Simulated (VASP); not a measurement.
Here is the system:

```xyz
4
Lattice="2.0190 -3.4969 0.0000 2.0190 3.4969 0.0000 0.0000 0.0000 5.4965" Properties=species:S:1:pos:R:3 pbc="T T T"
Mn     0.0000     0.0000     2.7482
Mn     0.0000     0.0000     0.0000
Sb     2.0190     1.1657     1.3741
Sb     2.0190    -1.1657     4.1223
```
Starting moments (μB, in the order of the record's atoms Mn Mn Sb Sb): 3.0 3.0 -0.1 -0.1.

Computed with PBE GGA with D3 dispersion (zero damping), VASP's PBE PAW potentials (set 64) (plane waves; VASP). Run with 520 eV cut-off, Gaussian smearing of 0.050 eV, potentials Mn_pv Sb.

Q: Give the spin-up energies of bands 11 to 24 at the high-symmetry points, in eV from the Fermi level.

A: 
```
band      Γ      M      K      A      L      H
----  -----  -----  -----  -----  -----  -----
11    -4.16  -3.85  -4.61  -3.45  -3.43  -4.68
12    -3.32  -3.43  -3.47  -3.45  -3.43  -4.68
13    -2.98  -3.21  -3.47  -3.14  -3.08  -3.13
14    -2.98  -3.14  -2.80  -3.14  -3.08  -3.13
15    -2.57  -2.56  -2.37  -2.49  -2.36  -2.49
16    -2.57  -2.53  -2.37  -2.49  -2.36  -2.49
17    -1.61  -2.39  -2.11  -2.49  -2.22  -2.18
18    -1.61  -2.24  -1.72  -2.49  -2.22  -2.18
19     0.02  -1.79  -1.72  -0.21  -2.08  -1.59
20     0.52  -1.68  -1.67  -0.21  -2.08  -1.59
21     0.52  -1.62  -0.65   2.04   0.26  -1.52
22     2.62  -0.41  -0.65   2.04   0.26  -1.52
23     2.62   1.19   0.53   2.04   1.60   3.63
24     3.05   3.67   0.53   2.04   1.60   3.63
```

Q: Give the spin-down energies of bands 11 to 24 at the high-symmetry points, in eV from the Fermi level.

A: 
```
band      Γ      M      K      A      L      H
----  -----  -----  -----  -----  -----  -----
11    -2.90  -3.06  -3.81  -1.97  -2.35  -4.35
12    -1.32  -2.67  -2.62  -1.97  -2.35  -4.35
13    -0.37  -2.46  -2.62  -1.97  -1.77  -1.45
14    -0.37  -2.39  -2.02  -1.97  -1.77  -1.45
15     0.06  -1.48  -0.57   0.27   0.11   0.20
16     0.06   0.21   0.39   0.27   0.11   0.20
17     0.63   0.43   0.39   0.27   0.62   0.46
18     0.63   0.57   0.56   0.27   0.62   0.46
19     1.40   0.78   1.22   0.87   0.65   0.97
20     1.40   1.28   1.22   0.87   0.65   0.97
21     2.69   1.46   1.48   3.21   1.91   1.28
22     2.94   1.88   1.48   3.21   1.91   1.28
23     3.09   3.25   2.34   3.21   3.06   4.52
24     4.09   4.74   2.34   3.21   3.06   4.52
```

It has no gap at this level: it comes out as a metal or semimetal.

The compound is MnSb in the NiAs type structure. It was relaxed first, which changed the volume by -9 %.
